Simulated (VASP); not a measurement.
GaN in VASP 6.6.1, single-point calculation

INCAR

```
LASPH = .TRUE.
NELM = 59
PREC = Accurate
ENCUT = 520
LCHARG = .FALSE.
NBANDS = 16
EDIFF = 1E-7
IBRION = -1
LREAL = .FALSE.
SIGMA = 0.02
GGA = PE
ISMEER = 0
LWAVE = .FALSE.
NSW = 0
ISIF = 2
```

KPOINTS

```
KPOINTS created by Atomic Simulation Environment
0
Gamma
10 10 10
0 0 0
```

POSCAR

```
Ga N
 1.0000000000000000
     0.0000000000000000    2.2489525410988409    2.2489525410988409
     2.2489525410988409    0.0000000000000000    2.2489525410988409
     2.2489525410988409    2.2489525410988409    0.0000000000000000
 Ga  N
   1   1
Cartesian
  0.0000000000000000 -0.0000000000000000  0.0000000000000000
  1.1244762705494205  1.1244762705494205  1.1244762705494205
```

The recommended PBE PAW datasets give the neutral cell 18 valence electrons.

Command

```
mpirun -np 1 vasp_std
```

Predict the outcome of this run.

It converged. Results: gap between bands v and c on the k mesh 1.76 eV; least direct gap on the k mesh 1.76 eV; pressure 6.2 GPa. Band v is the last that the valence electrons fill when counted band by band, and c is the next.

OSZICAR

```
N       E                     dE             d eps       ncg     rms          rms(c)
DAV:   1     0.830498209261E+02    0.83050E+02   -0.92021E+03  1632   0.202E+03
DAV:   2    -0.829015070823E+01   -0.91340E+02   -0.85553E+02  1728   0.329E+02
DAV:   3    -0.140777432833E+02   -0.57876E+01   -0.57638E+01  1704   0.708E+01
DAV:   4    -0.141477008564E+02   -0.69958E-01   -0.69951E-01  1960   0.823E+00
DAV:   5    -0.141486194430E+02   -0.91859E-03   -0.91510E-03  1752   0.860E-01    0.774E+00
DAV:   6    -0.121367319668E+02    0.20119E+01   -0.49028E+00  2296   0.399E+01    0.268E+00
DAV:   7    -0.121457968725E+02   -0.90649E-02   -0.32229E-01  1640   0.656E+00    0.177E+00
DAV:   8    -0.121421090341E+02    0.36878E-02   -0.56708E-02  1760   0.326E+00    0.783E-01
DAV:   9    -0.121379610687E+02    0.41480E-02   -0.14329E-02  2248   0.275E+00    0.198E-01
DAV:  10    -0.121383142998E+02   -0.35323E-03   -0.15307E-03  1776   0.545E-01    0.967E-02
DAV:  11    -0.121382139520E+02    0.10035E-03   -0.28841E-04  2248   0.257E-01    0.871E-03
DAV:  12    -0.121382192081E+02   -0.52561E-05   -0.30473E-05  1704   0.523E-02    0.109E-02
DAV:  13    -0.121382189568E+02    0.25127E-06   -0.75012E-07  1856   0.144E-02    0.321E-03
DAV:  14    -0.121382188793E+02    0.77504E-07   -0.50675E-08  1360   0.285E-03
   1 F= -.12138219E+02 E0= -.12138220E+02  d E =0.347874E-05
```

Standard output (part)

```
POSCAR found type information on POSCAR GaN
 POSCAR found :  2 types and       2 ions
 LDA part: xc-table for (Slater+PW92), standard interpolation
 POSCAR, INCAR and KPOINTS ok, starting setup
 WAVECAR not read
 entering main loop
```

One setting is odd (misspelt tag), but here it hardly changes the result.

On sound settings PBE gives a gap of 1.76 eV on its mesh and a pressure of 6.2 GPa for the intended cell. This run's energy (σ→0) differs from it by 0 meV an atom.

The VASP run behind this (2 atoms in its input) took 12 s (wall time) on one MPI rank of Intel Xeon Platinum 8488C. The host was shared, so the time is rough.
